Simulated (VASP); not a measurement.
# CoGe (F-43m) in VASP: notebook, part 2 of 2

VASP 6.6.1. The steps go on from the part before.

### 3 Relaxation of cell and atoms, PBEsol

This run uses another cell than the first one, of 16.43 Å³/atom.

The input, INCAR:

```
SYSTEM = CoGe
PREC = Accurate ; ENCUT = 600
EDIFF = 1E-6 ; ISMEAR = 0
SIGMA = 0.1 ; LREAL = .FALSE.
LASPH = .TRUE. ; NELM = 100
ALGO = Normal ; ISIF = 3
LWAVE = .FALSE. ; LCHARG = .FALSE.
GGA = PS ; IBRION = 2
NSW = 100 ; EDIFFG = -0.01
```

The input, KPOINTS:

```
regular mesh
0
G
  14 14 14
  0 0 0
```

The input, POSCAR:

```
CoGe
1.0
    0.0000000000      2.5421006417      2.5421006417
    2.5421006417      0.0000000000      2.5421006417
    2.5421006417      2.5421006417      0.0000000000
Co Ge
1 1
Direct
    0.0000000000      0.0000000000      0.0000000000
    0.2500000000      0.2500000000      0.2500000000
```

Potentials or basis: VASP PAW PBE potentials, release 64 (Co, Ge_d).

Launch:

```
cat potpaw_PBE.64/Co/POTCAR potpaw_PBE.64/Ge_d/POTCAR > POTCAR
mpirun -np 1 vasp_std > vasp.out
```

OUTCAR:

```text
SYSTEM = CoGe
   PREC = Accurate
   ENCUT = 600
   EDIFF = 1E-6
   ISMEAR = 0
   LREAL = .FALSE.
   LASPH = .TRUE.
   NELM = 100
   ISIF = 3
   GGA = PS
   IBRION = 2
   NSW = 100
   EDIFFG = -0.01

 ion  position               nearest neighbor table
   1  0.000  0.000  0.000-   2 2.20   2 2.20   2 2.20   2 2.20
   2  0.250  0.250  0.250-   1 2.20   1 2.20   1 2.20   1 2.20

  LATTYP: Found a face centered cubic cell.
 ALAT       =     5.0842012834

  Lattice vectors:

 A1 = (   0.0000000000,   2.5421006417,   2.5421006417)
 A2 = (   2.5421006417,   0.0000000000,   2.5421006417)
 A3 = (   2.5421006417,   2.5421006417,   0.0000000000)

Analysis of symmetry for initial positions (statically):
=====================================================================
 Subroutine PRICEL returns:
[... 269 lines left out ...]
      6      -5.2138      2.00000
      7       3.1139      2.00000
      8       3.1139      2.00000
      9       3.1139      2.00000
     10       4.4553      2.00000
     11       4.4553      2.00000
     12      11.5474      0.00000
     13      11.5474      0.00000
     14      11.5474      0.00000
[... 401 lines left out ...]
      2     -18.4258      2.00000
      3     -18.4252      2.00000
      4     -18.3986      2.00000
      5     -18.3936      2.00000
      6      -4.1903      2.00000
      7       2.4342      2.00000
      8       3.2885      2.00000
      9       3.3296      2.00000
     10       4.2753      2.00000
     11       4.5286      2.00000
     12       7.2548      0.00000
     13       8.9221      0.00000
     14       9.4027      0.00000
     15      12.9764      0.00000

 [... further k-points ...]

------------------------ aborting loop because EDIFF is reached ----------------------------------------

  FORCE on cell =-STRESS in cart. coord.  units (eV):
  Direction    XX          YY          ZZ          XY          YZ          ZX
  --------------------------------------------------------------------------------------
  -------------------------------------------------------------------------------------
  Total        0.0021837      0.0021837      0.0021837     -0.0000000      0.0000000      0.0000000
  in kB        0.1001741      0.1001741      0.1001741     -0.0000000      0.0000000      0.0000000
  external PRESSURE =       0.1001741 kB  Pullay stress =       0.0000000 kB
[... 17 lines left out ...]
  FREE ENERGIE OF THE ION-ELECTRON SYSTEM (eV)
  ---------------------------------------------------
  free  energy   TOTEN  =       -11.6463503307 eV

  energy  without entropy=      -11.6409984681  energy(sigma->0) =      -11.64367440

 reached required accuracy - stopping structural energy minimisation
```

CONTCAR:

```text
CoGe
   1.00000000000000
    -0.0000000000000000    2.5944304960857516    2.5944304960857516
     2.5944304960857516    0.0000000000000000    2.5944304960857516
     2.5944304960857516    2.5944304960857516   -0.0000000000000000
  Co              Ge
     1     1
Direct
     0.0000000000000000    0.0000000000000000    0.0000000000000000
     0.2500000000000000    0.2500000000000000    0.2500000000000000

  0.00000000E+00  0.00000000E+00  0.00000000E+00
  0.00000000E+00  0.00000000E+00  0.00000000E+00
```

It took 91 s on 1 thread of AMD EPYC 9R45 (Zen 5), shared host; peak memory 0.2 GiB.

Results:

| Quantity | Value |
| --- | --- |
| Free energy | -11.6464 eV |
| Relaxed volume | 17.46 Å³/atom |
| Relaxed cell | a = 3.669 Å, b = 3.669 Å, c = 3.669 Å, α = 60.00°, β = 60.00°, γ = 60.00° |
| Space group after relaxing (to 0.1 Å) | F-43m (No. 216) |
| Energy gained by relaxing | 23.2 meV/atom |
| Ionic steps | 3 |
| Pressure after relaxing | 0.0 GPa |
| Band gap on the k mesh | zero (an odd number of electrons rules out a gap without spin polarisation) |

Step by step:
```
step  energy change (eV)  largest force (eV/Å)  pressure (GPa)  volume (Å³)
   1              0.0000                0.0000            7.56        32.86
   2             -0.0194                0.0000           -4.49        36.68
   3             -0.0464                0.0000            0.01        34.93
```

Final structure:
```
Co Ge
1.0
     0.00000    2.59443    2.59443
     2.59443    0.00000    2.59443
     2.59443    2.59443    0.00000
Co Ge
1 1
Direct
  0.00000 0.00000 0.00000
  0.25000 0.25000 0.25000
```

Levels at points of the mesh, in eV from the Fermi level:
```csv
k point,band 8,band 9,band 10,band 11,band 12,band 13,band 14,band 15
"(0.00, 0.00, 0.00)",-2.20,-2.20,-0.86,-0.86,6.24,6.24,6.24,7.68
"(0.50, 0.00, 0.00)",-1.98,-1.98,-0.75,-0.75,-0.50,3.94,3.94,7.48
"(0.50, 0.50, 0.00)",-1.27,-1.27,-1.25,-0.64,-0.15,0.92,0.92,5.85
```

Caveat: the PAW data sets were made with another functional, which shifts forces and pressure a little; the run has no spin polarisation. Spin polarisation is off, so any magnetic state and its effect on volume and gap are missing.

### 4 Single point, PBEsol, collinear spin, ferromagnetic start

The input, INCAR:

```
ALGO     = Normal         # electronic algorithm
EDIFF    = 1E-7           # SCF threshold, eV
ENCUT    = 520            # plane-wave cutoff, eV
GGA      = PS             # functional
ISIF     = 2              # what is computed and relaxed
ISMEAR   = 0              # smearing method
ISPIN    = 2              # spin polarisation
LASPH    = True           # aspherical terms in the spheres
LCHARG   = False          # write CHGCAR
LMAXMIX  = 4              # l up to which the mixer works
LORBIT   = 11             # projections on sites
LREAL    = False          # projectors in reciprocal space
LWAVE    = False          # write WAVECAR
MAGMOM   = 3.5 0          # initial moments
NBANDS   = 22             # bands
NELM     = 150            # most SCF steps
PREC     = Accurate       # precision mode
SIGMA    = 0.1            # smearing width, eV
```

The input, KPOINTS:

```
k-points
0
Gamma
  14 14 14
```

The input, POSCAR:

```
CoGe
1.0
    0.0000000000      2.5940296404      2.5940296404
    2.5940296404      0.0000000000      2.5940296404
    2.5940296404      2.5940296404      0.0000000000
Co Ge
1 1
Direct
    0.0000000000      0.0000000000      0.0000000000
    0.2500000000      0.2500000000      0.2500000000
```

Launch:

```
cat potpaw_PBE.64/Co/POTCAR potpaw_PBE.64/Ge_d/POTCAR > POTCAR
mpirun -np 1 vasp_std > vasp.out
```

Wall time 1.7 min (1 thread of AMD EPYC 9R45 (Zen 5), shared host); peak memory 0.23 GiB.

Results (log left out):

| Property | Result |
| --- | --- |
| Free energy | -11.6469 eV |
| Pressure | 0.1 GPa |
| Net moment | 0.00 μB per cell |
| Valence electrons inside the program's atomic spheres | Co 8.40; Ge 12.50 |

Levels at points of the mesh, in eV from the Fermi level:
Spin up:
```tsv
k point	band 9	band 10	band 11	band 12	band 13	band 14
(0.00, 0.00, 0.00)	-2.20	-0.86	-0.86	6.24	6.24	6.24
(0.50, 0.00, 0.00)	-1.98	-0.75	-0.75	-0.51	3.94	3.94
(0.50, 0.50, 0.00)	-1.27	-1.25	-0.65	-0.15	0.92	0.92
```
Spin down:
```tsv
k point	band 7	band 8	band 9	band 10	band 11	band 12	band 13	band 14	band 15	band 16
(0.00, 0.00, 0.00)	-2.20	-2.20	-2.20	-0.86	-0.86	6.24	6.24	6.24	7.68	8.71
(0.50, 0.00, 0.00)	-4.14	-1.98	-1.98	-0.75	-0.75	-0.50	3.94	3.94	7.48	9.37
(0.50, 0.50, 0.00)	-4.11	-1.27	-1.27	-1.25	-0.64	-0.15	0.92	0.92	5.85	6.56
```

Caveat: the moments typed at the start vanished in this run; the PAW data sets were made with another functional, which shifts forces and pressure a little.
